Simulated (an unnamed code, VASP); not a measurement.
**One calculation of PtBr2, two programs**

INCAR

```
SYSTEM = PtBr2
PREC = Accurate ; ENCUT = 520
EDIFF = 1E-6 ; ISMEAR = 0
SIGMA = 0.05 ; LREAL = .FALSE.
LASPH = .TRUE. ; NELM = 60
ALGO = Normal ; ISIF = 2
LWAVE = .FALSE. ; LCHARG = .TRUE.
ISPIN = 2 ; MAGMOM = 0.5 0 0
LORBIT = 11 ; NUPDOWN = 4
LMAXMIX = 4 ; LDAU = .TRUE.
LDAUTYPE = 2 ; LDAUL = 2 -1
LDAUU = 4 0 ; LDAUJ = 0 0
LDAUPRINT = 1 ; GGA = PS
LELF = .TRUE. ; LVHAR = .TRUE.
NBANDS = 23
```

The input KPOINTS:

```
regular mesh
0
G
  5 5 4
  0 0 0
```

File POSCAR:

```
PtBr2
1.0
    3.4753837400     -2.1304793700      0.0000000000
    3.4753837400      2.1304793700      0.0000000000
   -0.0034215600      0.0000000000      4.9010198600
Pt Br
1 2
Direct
    0.0000000000      0.0000000000      0.0000000000
    0.6879000000      0.6879000000      0.2889000000
    0.3121000000      0.3121000000      0.7111000000
```

Contents of input.yaml:

```yaml
crystal:
  lattice:
    - [3.47538374, -2.13047937, 0.0]
    - [3.47538374, 2.13047937, 0.0]
    - [-0.00342156, 0.0, 4.90101986]
  atoms:
    - { symbol: Pt, position: [0.0, 0.0, 0.0], spin: 4.0 }
    - { symbol: Br, position: [0.6879, 0.6879, 0.2889] }
    - { symbol: Br, position: [0.3121, 0.3121, 0.7111] }
hamiltonian:
  xc: pbesol
  pseudopotentials: { kind: paw }
  hubbard: { sites: [{ species: Pt, l: d, u_eff: 4.0 }] }
magnetization:
  spin_polarized: true
  initial_magnetization: 4.0
  spin_locking: { lock_magnetization: hard }
kpoints:
  mp_grid: { grid: [5, 5, 4] }
scf:
  occupations: { method: gaussian, width: 0.05 }
output:
  forces: true
  stress: true
  eigenvalues: true
```

The cell comes from a database or a generator and needn't be the stable form of this composition.

Alike in both runs: task single point; functional PBEsol; k mesh 5 × 5 × 4; occupations gaussian, width 0.05 eV; collinear spin, ferromagnetic start; fixed moment 4 μB; Hubbard terms Pt d U = 4 eV.

|  | VASP | unnamed code |
| --- | --- | --- |
| version | VASP 6.6.1 | unnamed code |
| potentials or method | VASP PAW PBE potentials, release 64 (Pt, Br) | unnamed-code PAW |
| plane-wave cutoff (eV) | 520 | 420 |
| valence electrons in the cell | 24 | 32 |

```tsv
	VASP	unnamed code	unnamed code less VASP
gap on the k mesh at the Fermi level (eV)	none	none	-
pressure (GPa)	8.2	9.0	+0.85
largest component of the traceless stress (GPa)	4.99	5.61	+0.617
rms of the force components (eV/Å)	0.251	0.329	+0.0782
net moment per atom (μB)	1.33	1.33	0.000
size of the moment on the site where the two differ most (μB)	2.08	1.65	-0.427
```

Site moments also hang on the region over which each program counts them. The programs project onto different local orbitals, so the same U acts differently. Atom by atom the forces differ by 0.107 eV/Å (rms over components). A gap of «none» marks a metal or a gap that the smearing closes. The two sets of potentials don't hold the same shells in valence.

Caveats: the total moment is fixed, so each spin has its own Fermi level; the moment is held away from its start (VASP); the PAW data sets were made with another functional, which shifts forces and pressure a little (VASP); the magnetic or orbital state may not be the lowest (unnamed code); the PAW data sets come from PBE, with cores solved anew for the run's functional, which leaves a small shift of forces and pressure (unnamed code); the thresholds are loose for stress (unnamed code). The runs have no spin-orbit coupling, so splittings on Pt are missing. The state reached can hang on the start; a lower one may exist.

How long it took:

- unnamed code: 38 s of wall time on 2 threads of an Intel Xeon Platinum 8259CL (Skylake/Cascade Lake), started by `dft run input.yaml --threads 2 --pin off --max-ram 5632MiB --backend cpu --events-out ev --progress --plain --runs-dir out`.

Each time is that of a single run on a host shared with other jobs, which can slow it. A run may also have computed things that aren't shown. The unnamed code was a development build. These times show the scale of the cost.
